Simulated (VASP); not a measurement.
# TaBiO4 (F-43m) in VASP: relaxation of cell and atoms with PBE

Aim: the relaxation of cell and atoms of TaBiO4 with PBE.

Everything below comes from runs of VASP 6.6.1. Logs are shortened: lines on timing, memory, paths and dates and some standing lists are left out, and cuts for length are marked.

## 1. The cell of the first run

Symmetry: F-43m, No. 216, cubic system. The conventional cell has a = 7.827 Å, b = 7.827 Å, c = 7.827 Å, α = 90.00°, β = 90.00°, γ = 90.00°. Within 4.2 Å of Ta (site symmetry -43m) lie 12 O at 3.21 Å and 6 Bi at 3.91 Å. Within 2.6 Å of Bi (site symmetry -43m) lie 4 O at 1.97 Å. Within 2.6 Å of O (site symmetry 3m) lie 1 Bi at 1.97 Å and 3 O at 2.32 Å.

The cell was generated, and may not be a known phase.

## 2. Relaxation of cell and atoms, PBE

The input, INCAR:

```
SYSTEM = TaBiO4
  PREC = Accurate
  ENCUT = 600
  EDIFF = 1E-7
  ISMEAR = 0
  SIGMA = 0.1
  LREAL = .False.
  LASPH = .True.
  NELM = 120
  ALGO = Normal
  ISIF = 3
  LWAVE = .False.
  LCHARG = .False.
  GGA = PE
  IBRION = 2
  NSW = 100
  EDIFFG = -0.01
  GGA_COMPAT = .False.
  NELMIN = 4
```

The input, KPOINTS:

```
Automatic mesh
0
Gamma
  8 8 8
  0 0 0
```

The input, POSCAR:

```
TaBiO4
1.0
    0.0000000000      3.9133000637      3.9133000637
    3.9133000637      0.0000000000      3.9133000637
    3.9133000637      3.9133000637      0.0000000000
Ta Bi O
1 1 4
Direct
    0.0000000000      0.0000000000      0.0000000000
    0.5000000000      0.5000000000      0.5000000000
    0.6450402202      0.0648793395      0.6450402202
    0.6450402202      0.6450402202      0.6450402202
    0.0648793395      0.6450402202      0.6450402202
    0.6450402202      0.6450402202      0.0648793395
```

Potentials or basis: VASP PAW PBE potentials, release 64 (Ta_pv, Bi_d, O).

Started as:

```console
> cat potpaw_PBE.64/Ta_pv/POTCAR potpaw_PBE.64/Bi_d/POTCAR potpaw_PBE.64/O/POTCAR > POTCAR
> mpirun -np 1 vasp_std > vasp.out
```

OUTCAR:

```text
SYSTEM = TaBiO4
   PREC = Accurate
   ENCUT = 600
   EDIFF = 1E-7
   ISMEAR = 0
   LREAL = .False.
   LASPH = .True.
   NELM = 120
   ISIF = 3
   GGA = PE
   IBRION = 2
   NSW = 100
   EDIFFG = -0.01
   NELMIN = 4

 ion  position               nearest neighbor table
   1  0.000  0.000  0.000-
   2  0.500  0.500  0.500-   3 1.97   5 1.97   6 1.97   4 1.97
   3  0.645  0.065  0.645-   2 1.97
   4  0.645  0.645  0.645-   2 1.97
   5  0.065  0.645  0.645-   2 1.97
   6  0.645  0.645  0.065-   2 1.97

  LATTYP: Found a face centered cubic cell.
 ALAT       =     7.8266001274

  Lattice vectors:

 A1 = (   0.0000000000,   3.9133000637,   3.9133000637)
 A2 = (   3.9133000637,   0.0000000000,   3.9133000637)
 A3 = (   3.9133000637,   3.9133000637,   0.0000000000)

Analysis of symmetry for initial positions (statically):
=====================================================================
 Subroutine PRICEL returns:
 Original cell was already a primitive cell.

 Routine SETGRP: Setting up the symmetry group for a
 face centered cubic supercell.

 Subroutine GETGRP returns: Found 24 space group operations
 (whereof 24 operations were pure point group operations)
 out of a pool of 48 trial point group operations.

The static configuration has the point symmetry T_d .

Analysis of symmetry for dynamics (positions and initial velocities):
=====================================================================
 Subroutine PRICEL returns:
 Original cell was already a primitive cell.

 Routine SETGRP: Setting up the symmetry group for a
 face centered cubic supercell.

 Subroutine GETGRP returns: Found 24 space group operations
 (whereof 24 operations were pure point group operations)
 out of a pool of 48 trial point group operations.

The dynamic configuration has the point symmetry T_d .

 Subroutine INISYM returns: Found 24 space group operations
 (whereof 24 operations are pure point group operations),
 and found     1 'primitive' translations

----------------------------------------------------------------------------------------

                                     Primitive cell

  volume of cell :     119.8559

  direct lattice vectors                    reciprocal lattice vectors
     0.000000000  3.913300064  3.913300064    -0.127769400  0.127769400  0.127769400
     3.913300064  0.000000000  3.913300064     0.127769400 -0.127769400  0.127769400
     3.913300064  3.913300064  0.000000000     0.127769400  0.127769400 -0.127769400

  length of vectors
     5.534242024  5.534242024  5.534242024     0.221303092  0.221303092  0.221303092

  position of ions in fractional coordinates (direct lattice)
     0.000000000  0.000000000  0.000000000
     0.500000000  0.500000000  0.500000000
     0.645040220  0.064879340  0.645040220
     0.645040220  0.645040220  0.645040220
     0.064879340  0.645040220  0.645040220
     0.645040220  0.645040220  0.064879340

  ion indices of the primitive-cell ions
   primitive index   ion index
                 1           1
                 2           2
                 3           3
                 4           4
                 5           5
                 6           6

----------------------------------------------------------------------------------------

 KPOINTS: Automatic mesh

Automatic generation of k-mesh.
 Grid dimensions read from file:
 generate k-points for:    8    8    8

 Generating k-lattice:

  Cartesian coordinates                     Fractional coordinates (reciprocal lattice)
    -0.015971175  0.015971175  0.015971175     0.125000000  0.000000000  0.000000000
     0.015971175 -0.015971175  0.015971175     0.000000000  0.125000000  0.000000000
     0.015971175  0.015971175 -0.015971175     0.000000000  0.000000000  0.125000000

  Length of vectors
     0.027662886  0.027662886  0.027662886

  Shift w.r.t. Gamma in fractional coordinates (k-lattice)
     0.000000000  0.000000000  0.000000000

 Subroutine IBZKPT returns following result:
 ===========================================

 Found     29 irreducible k-points:

 Following reciprocal coordinates:
            Coordinates               Weight
  0.000000  0.000000  0.000000      1.000000
  0.125000  0.000000  0.000000      8.000000
  0.250000  0.000000  0.000000      8.000000
  0.375000  0.000000  0.000000      8.000000
  0.500000  0.000000  0.000000      4.000000
  0.125000  0.125000  0.000000      6.000000
[... 16 lines left out ...]
  0.500000  0.250000  0.125000     48.000000
 -0.375000  0.250000  0.125000     24.000000
 [... further k-points ...]
   k-points           NKPTS =     29   k-points in BZ     NKDIM =     29   number of bands    NBANDS=     30
   number of dos      NEDOS =    301   number of ions     NIONS =      6
   total plane-waves  NPLWV = 110592
   dimension x,y,z NGX =    48 NGY =   48 NGZ =   48
   dimension x,y,z NGXF=    96 NGYF=   96 NGZF=   96
   ions per type =               1   1   4
   NGX,Y,Z   is equivalent  to a cutoff of  14.42, 14.42, 14.42 a.u.
   NGXF,Y,Z  is equivalent  to a cutoff of  28.84, 28.84, 28.84 a.u.
 SYSTEM =  TaBiO4
   PREC   = accura    normal or accurate (medium, high low for compatibility)
   ISTART =      0    job   : 0-new  1-cont  2-samecut
   ICHARG =      2    charge: 1-file 2-atom 10-const
   ISPIN  =      1    spin polarized calculation?
   LNONCOLLINEAR =      F non collinear calculations
   LSORBIT =      F    spin-orbit coupling
   LASPH  =      T    aspherical Exc in radial PAW
   ENCUT  =  600.0 eV  44.10 Ry    6.64 a.u.  11.05 11.05 11.05*2*pi/ulx,y,z
   NELM   =    120;   NELMIN=  4; NELMDL= -5     # of ELM steps
   EDIFF  = 0.1E-06   stopping-criterion for ELM
   LREAL  =      F    real-space projection
   EDIFFG = -.1E-01   stopping-criterion for IOM
   NSW    =    100    number of steps for IOM
   IBRION =      2    ionic relax: 0-MD 1-quasi-New 2-CG
   NFREE  =      1    steps in history (QN), initial steepest desc. (CG)
   ISIF   =      3    stress and relaxation
   ISYM   =      2    0-nonsym 1-usesym 2-fastsym
   POTIM  = 0.5000    time-step for ionic-motion
   TEBEG  =    0.0;   TEEND  =   0.0 temperature during run
   PSTRESS=    0.0 pullay stress
   NELECT =      50.0000    total number of electrons
   NUPDOWN=      -1.0000    fix difference up-down
   EMIN   =  10.00;   EMAX   =-10.00  energy-range for DOS
   EFERMI =   0.00;   METHOD = LEGACY
   ISMEAR =     0;   SIGMA  =   0.10  broadening in eV -4-tet -1-fermi 0-gaus
   EFERMI_NEDOS =   21; number of points for ismear=-14 and -15
   IALGO  =     38    algorithm
   IMIX   =      4    mixing-type and parameters
     AMIX     =   0.40;   BMIX     =  1.00
     AMIX_MAG =   1.60;   BMIX_MAG =  1.00
  volume/ion in A,a.u.               =      19.98       134.80
  Fermi-wavevector in a.u.,A,eV,Ry     =   1.223240  2.311588 20.358617  1.496316
  Thomas-Fermi vector in A             =   2.358358
   LORBIT       =      0    0 simple, 1 ext, 2 COOP (PROOUT), +10 PAW based schemes
   GGA     = PE    functional components
   LHFCALC =     F    Hartree Fock is set to
   AEXX    =    0.0000 exact exchange contribution
   IVDW    =     0    specifies the selected vdW correction
   LEPSILON=     F    determine dielectric tensor
   LRPA    =     F    only Hartree local field effects (RPA)
 conjugate gradient relaxation of ions
 non-spin polarized calculation
 Gauss-broadening in eV      SIGMA  =   0.10
  energy-cutoff  :      600.00
  volume of cell :      119.86
 maximum number of plane-waves:      4031
 NGX is ok and might be reduce to    48
   NGX = 23   NGY = 23   NGZ = 23

--------------------------------------- Ionic step        1  -------------------------------------------

 number of electron      50.0000004 magnetization

 Free energy of the ion-electron system (eV)
  ---------------------------------------------------
  ext. energy  EPLUGINS =         0.00000000
  ---------------------------------------------------
  free energy    TOTEN  =       -28.80673283 eV

  energy without entropy =      -28.77720912  energy(sigma->0) =      -28.79197097

------------------------ aborting loop because EDIFF is reached ----------------------------------------

  FORCE on cell =-STRESS in cart. coord.  units (eV):
  Direction    XX          YY          ZZ          XY          YZ          ZX
  --------------------------------------------------------------------------------------
  -------------------------------------------------------------------------------------
  Total        0.1767527      0.1767527      0.1767527     -0.0000000      0.0000000      0.0000000
  in kB        2.3627473      2.3627473      2.3627473     -0.0000000      0.0000000      0.0000000
  external PRESSURE =       2.3627473 kB  Pullay stress =       0.0000000 kB
[... 65 lines left out ...]
  energy  without entropy=      -28.7764337654  energy(sigma->0) =      -28.79138889

--------------------------------------- Ionic step        3  -------------------------------------------

 number of electron      50.0000005 magnetization

 Free energy of the ion-electron system (eV)
  ---------------------------------------------------
  ext. energy  EPLUGINS =         0.00000000
  ---------------------------------------------------
  free energy    TOTEN  =       -28.80741477 eV

  energy without entropy =      -28.77772003  energy(sigma->0) =      -28.79256740

 E-fermi :   2.1776     XC(G=0):  -8.9456

 val. band max:        2.1435515687   @ k =  -0.2500   0.5000   0.2500
 cond. band min:       2.1914145495   @ k =   0.2500   0.2500   0.0000
 fundamental gap:      0.0478629807
 Fermi energy:         2.1775805848

 k-point     1 :       0.0000    0.0000    0.0000
  band No.  band energies     occupation
      1     -34.5732      2.00000
      2     -34.5732      2.00000
      3     -34.5732      2.00000
      4     -20.6417      2.00000
      5     -20.6417      2.00000
      6     -20.6417      2.00000
[... 781 lines left out ...]
     29       2.6109      0.00000
     30       3.1248      0.00000

 [... further k-points ...]
[... 5 lines left out ...]
  --------------------------------------------------------------------------------------
  -------------------------------------------------------------------------------------
  Total       -0.0437278     -0.0437278     -0.0437278      0.0000000      0.0000000      0.0000000
  in kB       -0.5834348     -0.5834348     -0.5834348      0.0000000      0.0000000      0.0000000
  external PRESSURE =      -0.5834348 kB  Pullay stress =       0.0000000 kB
[... 21 lines left out ...]
  FREE ENERGIE OF THE ION-ELECTRON SYSTEM (eV)
  ---------------------------------------------------
  free  energy   TOTEN  =       -28.8074147690 eV

  energy  without entropy=      -28.7777200275  energy(sigma->0) =      -28.79256740

 reached required accuracy - stopping structural energy minimisation
```

It took 6.2 min on 1 thread of Oxide Virtual Turin-like, shared host; peak memory 0.38 GiB.

What came out:

| Quantity | Value |
| --- | --- |
| Free energy | -28.8074 eV |
| Relaxed volume | 20.01 Å³/atom |
| Relaxed cell | a = 5.538 Å, b = 5.538 Å, c = 5.538 Å, α = 60.00°, β = 60.00°, γ = 60.00° |
| Space group after relaxing (to 0.1 Å) | F-43m (No. 216) |
| Energy gained by relaxing | 0.1 meV/atom |
| Ionic steps | 3 |
| Pressure after relaxing | -0.1 GPa |
| Largest force after relaxing | 0.009 eV/Å |
| Band gap on the k mesh | 0.05 eV (least direct gap 0.12 eV) |

Forces on the atoms (eV/Å):
```
Ta   0.000  0.000  0.000
Bi   0.000  0.000  0.000
O   -0.005  0.005 -0.005
O    0.005  0.005  0.005
O    0.005 -0.005 -0.005
O   -0.005 -0.005  0.005
```

Step by step:
```tsv
step	energy change (eV)	largest force (eV/Å)	pressure (GPa)	volume (Å³)
1	0.0000	0.1104	0.24	119.86
2	0.0004	0.1153	-0.42	120.37
3	-0.0007	0.0094	-0.06	120.08
```

Final structure:
```cif
data_structure
_symmetry_space_group_name_H-M 'P 1'
_symmetry_Int_Tables_number 1
_cell_length_a 5.5377
_cell_length_b 5.5377
_cell_length_c 5.5377
_cell_angle_alpha 60.000
_cell_angle_beta 60.000
_cell_angle_gamma 60.000
_cell_volume 120.08
loop_
_atom_site_label
_atom_site_type_symbol
_atom_site_fract_x
_atom_site_fract_y
_atom_site_fract_z
_atom_site_occupancy
Ta1 Ta 0.00000 0.00000 0.00000 1
Bi1 Bi 0.50000 0.50000 0.50000 1
O1 O 0.64521 0.06436 0.64521 1
O2 O 0.64521 0.64521 0.64521 1
O3 O 0.06436 0.64521 0.64521 1
O4 O 0.64521 0.64521 0.06436 1
```

Levels at points of the mesh, in eV from the valence-band top:
| k point | band 23 | band 24 | band 25 | band 26 | band 27 | band 28 |
| --- | --- | --- | --- | --- | --- | --- |
| (0.00, 0.00, 0.00) | -0.89 | -0.89 | -0.89 | 0.30 | 0.30 | 0.30 |
| (0.50, 0.00, 0.00) | -0.92 | -0.88 | -0.16 | 0.37 | 0.37 | 0.42 |
| (0.50, 0.50, 0.00) | -0.82 | -0.82 | -0.15 | 0.14 | 0.21 | 0.21 |

Caveat: spin-orbit coupling is left out, which moves the levels of the heavy elements. A k mesh can miss the band edges.
